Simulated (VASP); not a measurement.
Method: vdW-DF2, VASP's PBE PAW potentials (set 64) (plane waves; VASP).

VASP ran on this input.

### KPOINTS
```
Automatic mesh
0
Gamma
8 8 8
0 0 0
```

**INCAR**
```
! general
SYSTEM   = Cu3Au
PREC     = Accurate
ENCUT    = 520
LREAL    = .FALSE.   ! projection in real space or not
LASPH    = .TRUE.

! electronic loop
EDIFF    = 1E-7   ! SCF stop (eV)
NELM     = 100
ALGO     = Normal   ! blocked Davidson
LMAXMIX  = 6   ! l cut-off of mixed one-centre charges

! smearing
ISMEAR   = 1   ! Methfessel-Paxton
SIGMA    = 0.1   ! width (eV)

! functional
GGA      = ML
LUSE_VDW = .TRUE.
AGGAC    = 0.0
ZAB_VDW  = -1.8867

! ions
ISIF     = 2   ! forces and stress, cell fixed

! output
LWAVE    = .FALSE.
LCHARG   = .FALSE.
```

POSCAR:
```
Cu3Au
1
    3.9236804995     0.0000000000     0.0000000000
    0.0000000000     3.9236804995     0.0000000000
    0.0000000000     0.0000000000     3.9236804995
Cu Au
3 1
Direct
  0.0000000000   0.5000000000   0.5000000000
  0.5000000000   0.0000000000   0.5000000000
  0.5000000000   0.5000000000   0.0000000000
  0.0000000000   0.0000000000   0.0000000000
```

POTCAR, in this order: Cu Au (PBE.64 set). Program: vasp_std.

The resulting files:

File OSZICAR:
```
       N       E                     dE             d eps       ncg     rms          rms(c)
DAV:   1     0.370133503958E+03    0.37013E+03   -0.20717E+04  1860   0.265E+03
DAV:   2     0.338629682470E+02   -0.33627E+03   -0.32701E+03  1824   0.437E+02
DAV:   3    -0.205285219958E+01   -0.35916E+02   -0.34174E+02  2378   0.179E+02
DAV:   4    -0.336335264069E+01   -0.13105E+01   -0.13021E+01  2558   0.368E+01
DAV:   5    -0.337586007236E+01   -0.12507E-01   -0.12501E-01  2552   0.338E+00    0.120E+01
DAV:   6    -0.223000099646E+01    0.11459E+01   -0.21932E+01  2144   0.100E+02    0.647E+00
DAV:   7    -0.135754899237E+01    0.87245E+00   -0.52581E+00  2228   0.736E+01    0.339E+00
DAV:   8    -0.135794409713E+01   -0.39510E-03   -0.30927E-01  2424   0.651E+00    0.232E+00
DAV:   9    -0.136124923161E+01   -0.33051E-02   -0.18089E-01  2826   0.100E+01    0.140E+00
DAV:  10    -0.134212035609E+01    0.19129E-01   -0.92239E-02  2996   0.833E+00    0.135E-01
DAV:  11    -0.134286699187E+01   -0.74664E-03   -0.10517E-02  2554   0.120E+00    0.167E-01
DAV:  12    -0.134276852005E+01    0.98472E-04   -0.30993E-04  2792   0.240E-01    0.501E-02
DAV:  13    -0.134272941298E+01    0.39107E-04   -0.17480E-04  2356   0.153E-01    0.169E-02
DAV:  14    -0.134272830571E+01    0.11073E-05   -0.11257E-05  2674   0.418E-02    0.185E-03
DAV:  15    -0.134272792806E+01    0.37764E-06   -0.96118E-07  1810   0.128E-02    0.102E-03
DAV:  16    -0.134272806076E+01   -0.13269E-06   -0.25732E-08  1016   0.189E-03    0.628E-04
DAV:  17    -0.134272804949E+01    0.11268E-07   -0.25528E-08  1004   0.500E-03
   1 F= -.13427280E+01 E0= -.13427167E+01  d E =-.340674E-04
```

**OUTCAR**
```
------------------------ aborting loop because EDIFF is reached ----------------------------------------
  FORCE on cell =-STRESS in cart. coord.  units (eV):
  Direction    XX          YY          ZZ          XY          YZ          ZX
  --------------------------------------------------------------------------------------
  Total       -0.0961535     -0.0961535     -0.0961535     -0.0000000     -0.0000000     -0.0000000
  in kB       -2.5503209     -2.5503209     -2.5503209     -0.0000000     -0.0000000     -0.0000000
  external PRESSURE =      -2.5503209 kB  Pullay stress =       0.0000000 kB
  volume of cell :       60.41
      direct lattice vectors                 reciprocal lattice vectors
     3.923680500  0.000000000  0.000000000     0.254862749  0.000000000  0.000000000
     0.000000000  3.923680500  0.000000000     0.000000000  0.254862749  0.000000000
     0.000000000  0.000000000  3.923680500     0.000000000  0.000000000  0.254862749
  FREE ENERGIE OF THE ION-ELECTRON SYSTEM (eV)
  ---------------------------------------------------
  free  energy   TOTEN  =        -1.3427280495 eV

  energy  without entropy=       -1.3426939820  energy(sigma->0) =       -1.34271669
```
(Selected blocks of OUTCAR.)

The compound is Cu3Au in the L1_2 structure. It was relaxed first, which changed the volume by +15 %.
